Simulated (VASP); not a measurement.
# AlV2 in VASP: notebook

The runs below take AlV2 through single point, with PBEsol.

All numbers are computed with VASP 6.6.1; they aren't measurements. Logs are shortened: lines on timing, memory, paths and dates and some standing lists are left out, and cuts for length are marked.

## 1. The cell of the first run

The cell holds a slab with vacuum, 3 atoms: a = 2.864 Å, b = 2.864 Å, c = 15.050 Å, α = 90.00°, β = 90.00°, γ = 90.00°.

## 2. Single point, PBEsol

The input, INCAR:

```
SYSTEM = AlV2
  PREC = Accurate
  ENCUT = 520
  EDIFF = 1E-6
  ISMEAR = 0
  SIGMA = 0.1
  LREAL = .False.
  LASPH = .True.
  NELM = 100
  ALGO = Normal
  ISIF = 2
  LWAVE = .False.
  LCHARG = .True.
  LDIPOL = .True.
  IDIPOL = 3
  DIPOL = 0.5 0.5 0.500
  GGA = PS
  LELF = .True.
  LVHAR = .True.
  LVACPOTAV = .True.
  NBANDS = 22
```

The input, KPOINTS:

```
Automatic mesh
0
Gamma
  6 6 1
  0 0 0
```

The input, POSCAR:

```
AlV2
1.0
    2.8637800000      0.0000000000      0.0000000000
    0.0000000000      2.8637800000      0.0000000000
    0.0000000000      0.0000000000     15.0500000000
V Al
2 1
Direct
    0.0000000000      0.0000000000      0.3654485000
    0.0000000000      0.0000000000      0.6345515000
    0.5000000000      0.5000000000      0.5000000000
```

Potentials or basis: VASP PAW PBE potentials, release 64 (V_sv, Al).

Command:

```sh
cat potpaw_PBE.64/V_sv/POTCAR potpaw_PBE.64/Al/POTCAR > POTCAR
mpirun -np 1 vasp_std > vasp.out
```

OUTCAR:

```text
SYSTEM = AlV2
   PREC = Accurate
   ENCUT = 520
   EDIFF = 1E-6
   ISMEAR = 0
   LREAL = .False.
   LASPH = .True.
   NELM = 100
   ISIF = 2
   GGA = PS

 ion  position               nearest neighbor table
   1  0.000  0.000  0.365-   3 2.86   3 2.86   3 2.86   3 2.86
   2  0.000  0.000  0.635-   3 2.86   3 2.86   3 2.86   3 2.86
   3  0.500  0.500  0.500-   1 2.86   2 2.86   1 2.86   2 2.86   1 2.86   2 2.86   1 2.86   2 2.86

  LATTYP: Found a simple tetragonal cell.
 ALAT       =     2.8637800000
 C/A-ratio  =     5.2552919568

  Lattice vectors:

 A1 = (   2.8637800000,   0.0000000000,   0.0000000000)
 A2 = (   0.0000000000,   2.8637800000,   0.0000000000)
 A3 = (   0.0000000000,   0.0000000000,  15.0500000000)

Analysis of symmetry for initial positions (statically):
=====================================================================
 Subroutine PRICEL returns:
 Original cell was already a primitive cell.

 Routine SETGRP: Setting up the symmetry group for a
 simple tetragonal supercell.

 Subroutine GETGRP returns: Found 16 space group operations
 (whereof 16 operations were pure point group operations)
 out of a pool of 16 trial point group operations.

The static configuration has the point symmetry D_4h.

Analysis of symmetry for dynamics (positions and initial velocities):
=====================================================================
 Subroutine PRICEL returns:
 Original cell was already a primitive cell.

 Routine SETGRP: Setting up the symmetry group for a
 simple tetragonal supercell.

 Subroutine GETGRP returns: Found 16 space group operations
 (whereof 16 operations were pure point group operations)
 out of a pool of 16 trial point group operations.

The dynamic configuration has the point symmetry D_4h.

 Subroutine INISYM returns: Found 16 space group operations
 (whereof 16 operations are pure point group operations),
 and found     1 'primitive' translations

----------------------------------------------------------------------------------------

                                     Primitive cell

  volume of cell :     123.4286

  direct lattice vectors                    reciprocal lattice vectors
     2.863780000  0.000000000  0.000000000     0.349188834  0.000000000  0.000000000
     0.000000000  2.863780000  0.000000000     0.000000000  0.349188834  0.000000000
     0.000000000  0.000000000 15.050000000     0.000000000  0.000000000  0.066445183

  length of vectors
     2.863780000  2.863780000 15.050000000     0.349188834  0.349188834  0.066445183

  position of ions in fractional coordinates (direct lattice)
     0.000000000  0.000000000  0.365448500
     0.000000000  0.000000000  0.634551500
     0.500000000  0.500000000  0.500000000

  ion indices of the primitive-cell ions
   primitive index   ion index
                 1           1
                 2           2
                 3           3

----------------------------------------------------------------------------------------

 KPOINTS: Automatic mesh

Automatic generation of k-mesh.
 Grid dimensions read from file:
 generate k-points for:    6    6    1

 Generating k-lattice:

  Cartesian coordinates                     Fractional coordinates (reciprocal lattice)
     0.058198139  0.000000000  0.000000000     0.166666667  0.000000000  0.000000000
     0.000000000  0.058198139  0.000000000     0.000000000  0.166666667  0.000000000
     0.000000000  0.000000000  0.066445183     0.000000000  0.000000000  1.000000000

  Length of vectors
     0.058198139  0.058198139  0.066445183

  Shift w.r.t. Gamma in fractional coordinates (k-lattice)
     0.000000000  0.000000000  0.000000000

 Subroutine IBZKPT returns following result:
 ===========================================

 Found     10 irreducible k-points:

 Following reciprocal coordinates:
            Coordinates               Weight
  0.000000  0.000000  0.000000      1.000000
  0.166667  0.000000  0.000000      4.000000
  0.333333  0.000000  0.000000      4.000000
  0.500000  0.000000  0.000000      2.000000
  0.166667  0.166667  0.000000      4.000000
  0.333333  0.166667  0.000000      8.000000
  0.500000  0.166667  0.000000      4.000000
  0.333333  0.333333  0.000000      4.000000
  0.500000  0.333333  0.000000      4.000000
  0.500000  0.500000  0.000000      1.000000
   k-points           NKPTS =     10   k-points in BZ     NKDIM =     10   number of bands    NBANDS=     22
   number of dos      NEDOS =    301   number of ions     NIONS =      3
   total plane-waves  NPLWV =  64512
   dimension x,y,z NGX =    24 NGY =   24 NGZ =  112
   dimension x,y,z NGXF=    48 NGYF=   48 NGZF=  224
   ions per type =               2   1
   NGX,Y,Z   is equivalent  to a cutoff of  13.93, 13.93, 12.37 a.u.
   NGXF,Y,Z  is equivalent  to a cutoff of  27.86, 27.86, 24.74 a.u.
 SYSTEM =  AlV2
   PREC   = accura    normal or accurate (medium, high low for compatibility)
   ISTART =      0    job   : 0-new  1-cont  2-samecut
   ICHARG =      2    charge: 1-file 2-atom 10-const
   ISPIN  =      1    spin polarized calculation?
   LNONCOLLINEAR =      F non collinear calculations
   LSORBIT =      F    spin-orbit coupling
   LASPH  =      T    aspherical Exc in radial PAW
   ENCUT  =  520.0 eV  38.22 Ry    6.18 a.u.   5.32  5.32 27.98*2*pi/ulx,y,z
   NELM   =    100;   NELMIN=  2; NELMDL= -5     # of ELM steps
   EDIFF  = 0.1E-05   stopping-criterion for ELM
   LREAL  =      F    real-space projection
   EDIFFG = 0.1E-04   stopping-criterion for IOM
   NSW    =      0    number of steps for IOM
   IBRION =     -1    ionic relax: 0-MD 1-quasi-New 2-CG
   NFREE  =      0    steps in history (QN), initial steepest desc. (CG)
   ISIF   =      2    stress and relaxation
   ISYM   =      2    0-nonsym 1-usesym 2-fastsym
   POTIM  = 0.5000    time-step for ionic-motion
   TEBEG  =    0.0;   TEEND  =   0.0 temperature during run
   PSTRESS=    0.0 pullay stress
   NELECT =      29.0000    total number of electrons
   NUPDOWN=      -1.0000    fix difference up-down
   EMIN   =  10.00;   EMAX   =-10.00  energy-range for DOS
   EFERMI =   0.00;   METHOD = LEGACY
   ISMEAR =     0;   SIGMA  =   0.10  broadening in eV -4-tet -1-fermi 0-gaus
   EFERMI_NEDOS =   21; number of points for ismear=-14 and -15
   IALGO  =     38    algorithm
   IMIX   =      4    mixing-type and parameters
     AMIX     =   0.40;   BMIX     =  1.00
     AMIX_MAG =   1.60;   BMIX_MAG =  1.00
  volume/ion in A,a.u.               =      41.14       277.65
  Fermi-wavevector in a.u.,A,eV,Ry     =   1.010188  1.908979 13.884472  1.020480
  Thomas-Fermi vector in A             =   2.143162
   LORBIT       =      0    0 simple, 1 ext, 2 COOP (PROOUT), +10 PAW based schemes
   GGA     = PS    functional components
   LHFCALC =     F    Hartree Fock is set to
   AEXX    =    0.0000 exact exchange contribution
   IVDW    =     0    specifies the selected vdW correction
   LEPSILON=     F    determine dielectric tensor
   LRPA    =     F    only Hartree local field effects (RPA)
 non-spin polarized calculation
 Gauss-broadening in eV      SIGMA  =   0.10
  energy-cutoff  :      520.00
  volume of cell :      123.43
 maximum number of plane-waves:      3351
 NGX is ok and might be reduce to    24
   NGX = 11   NGY = 11   NGZ = 55

 dipolmoment           0.000000      0.000000      0.000000 electrons x Angstroem

 number of electron      28.9999985 magnetization

 dipolmoment           0.000000      0.000000     -0.000000 electrons x Angstroem

 Free energy of the ion-electron system (eV)
  ---------------------------------------------------
  ext. energy  EPLUGINS =         0.00000000
  ---------------------------------------------------
  free energy    TOTEN  =       -19.63424673 eV

  energy without entropy =      -19.57807071  energy(sigma->0) =      -19.60615872

 E-fermi :   0.3894     XC(G=0):  -5.9405

 val. band max:        0.3892904251   @ k =   0.3333   0.3333   0.0000
 cond. band min:       0.3933296935   @ k =   0.0000   0.0000   0.0000
 fundamental gap:      0.0040392683
 Fermi energy:         0.3893837403

 k-point     1 :       0.0000    0.0000    0.0000
  band No.  band energies     occupation
      1     -63.6107      2.00000
      2     -63.6106      2.00000
      3     -37.7122      2.00000
      4     -37.7086      2.00000
      5     -37.3344      2.00000
      6     -37.3344      2.00000
[... 14 lines left out ...]
     21       2.3757      0.00000
     22       2.3810      0.00000

 k-point     2 :       0.1667    0.0000    0.0000
  band No.  band energies     occupation
      1     -63.6041      2.00000
      2     -63.6040      2.00000
      3     -37.7056      2.00000
      4     -37.7022      2.00000
      5     -37.3958      2.00000
      6     -37.3956      2.00000
[... 14 lines left out ...]
     21       2.0994      0.00000
     22       2.4588      0.00000

 k-point     3 :       0.3333    0.0000    0.0000
  band No.  band energies     occupation
      1     -63.5909      2.00000
      2     -63.5908      2.00000
      3     -37.6924      2.00000
      4     -37.6894      2.00000
      5     -37.5174      2.00000
      6     -37.5170      2.00000
[... 14 lines left out ...]
     21       1.9781      0.00000
     22       3.6002      0.00000

 k-point     4 :       0.5000    0.0000    0.0000
  band No.  band energies     occupation
      1     -63.5843      2.00000
      2     -63.5842      2.00000
      3     -37.6857      2.00000
      4     -37.6829      2.00000
      5     -37.5775      2.00000
      6     -37.5770      2.00000
[... 14 lines left out ...]
     21       2.2464      0.00000
     22       4.7117      0.00000

 k-point     5 :       0.1667    0.1667    0.0000
  band No.  band energies     occupation
      1     -63.5976      2.00000
      2     -63.5975      2.00000
      3     -37.6991      2.00000
      4     -37.6959      2.00000
      5     -37.3920      2.00000
      6     -37.3918      2.00000
[... 14 lines left out ...]
     21       2.1447      0.00000
     22       3.2751      0.00000

 k-point     6 :       0.3333    0.1667    0.0000
  band No.  band energies     occupation
      1     -63.5845      2.00000
      2     -63.5844      2.00000
      3     -37.6861      2.00000
      4     -37.6832      2.00000
      5     -37.5106      2.00000
      6     -37.5102      2.00000
[... 14 lines left out ...]
     21       2.7653      0.00000
     22       3.7293      0.00000

 k-point     7 :       0.5000    0.1667    0.0000
  band No.  band energies     occupation
      1     -63.5779      2.00000
      2     -63.5778      2.00000
      3     -37.6796      2.00000
      4     -37.6769      2.00000
      5     -37.5702      2.00000
      6     -37.5697      2.00000
[... 14 lines left out ...]
     21       2.6880      0.00000
     22       4.8257      0.00000

 k-point     8 :       0.3333    0.3333    0.0000
  band No.  band energies     occupation
      1     -63.5715      2.00000
      2     -63.5714      2.00000
      3     -37.6736      2.00000
      4     -37.6709      2.00000
      5     -37.4988      2.00000
      6     -37.4985      2.00000
[... 14 lines left out ...]
     21       3.7596      0.00000
     22       4.1796      0.00000

 k-point     9 :       0.5000    0.3333    0.0000
  band No.  band energies     occupation
      1     -63.5650      2.00000
      2     -63.5649      2.00000
      3     -37.6673      2.00000
      4     -37.6647      2.00000
      5     -37.5554      2.00000
      6     -37.5551      2.00000
[... 14 lines left out ...]
     21       3.8475      0.00000
     22       4.9543      0.00000

 k-point    10 :       0.5000    0.5000    0.0000
  band No.  band energies     occupation
      1     -63.5586      2.00000
      2     -63.5585      2.00000
      3     -37.6611      2.00000
      4     -37.6586      2.00000
      5     -37.5480      2.00000
      6     -37.5480      2.00000
[... 14 lines left out ...]
     21       3.5751      0.00000
     22       4.5673      0.00000

------------------------ aborting loop because EDIFF is reached ----------------------------------------

  FORCE on cell =-STRESS in cart. coord.  units (eV):
  Direction    XX          YY          ZZ          XY          YZ          ZX
  --------------------------------------------------------------------------------------
  -------------------------------------------------------------------------------------
  Total       -9.3160602     -9.3160602     -4.9292513      0.0000000      0.0000000     -0.0000000
  in kB     -120.9280537   -120.9280537    -63.9846406      0.0000000      0.0000000     -0.0000000
  external PRESSURE =    -101.9469160 kB  Pullay stress =       0.0000000 kB

 VOLUME and BASIS-vectors are now :
 -----------------------------------------------------------------------------
  energy-cutoff  :      520.00
  volume of cell :      123.43
      direct lattice vectors                 reciprocal lattice vectors
     2.863780000  0.000000000  0.000000000     0.349188834  0.000000000  0.000000000
     0.000000000  2.863780000  0.000000000     0.000000000  0.349188834  0.000000000
     0.000000000  0.000000000 15.050000000     0.000000000  0.000000000  0.066445183

 POSITION                                       TOTAL-FORCE (eV/Angst)
 -----------------------------------------------------------------------------------
      0.00000      0.00000      5.50000        -0.000000     -0.000000      1.213989
      0.00000      0.00000      9.55000         0.000000      0.000000     -1.213989
      1.43189      1.43189      7.52500         0.000000     -0.000000      0.000000
 -----------------------------------------------------------------------------------
    total drift:                                0.000000     -0.000000     -0.000000

  FREE ENERGIE OF THE ION-ELECTRON SYSTEM (eV)
  ---------------------------------------------------
  free  energy   TOTEN  =       -19.6342467292 eV

  energy  without entropy=      -19.5780707137  energy(sigma->0) =      -19.60615872

 vacuum level on the upper side and lower side of the slab         5.091         5.091
```

Run time: 32 s. Hardware: 1 thread of Intel Xeon 6975P-C (Granite Rapids), shared host; peak memory 0.24 GiB.

What came out:

```
Free energy            : -19.6342 eV
Largest force          : 1.214 eV/Å
Band gap on the k mesh : zero (an odd number of electrons rules out a gap without spin polarisation)
```

Forces on the atoms (eV/Å):
```
V    0.000  0.000  1.214
V    0.000  0.000 -1.214
Al   0.000  0.000  0.000
```

Caveat: the k points lie up to 0.37 Å⁻¹ apart, too coarse for converged energies and pressures of a metal; the PAW data sets were made with another functional, which shifts forces and pressure a little.

(Continued in part 2 of 2.)

The gap in the log of VASP goes by the Fermi energy; the results here count the filled bands.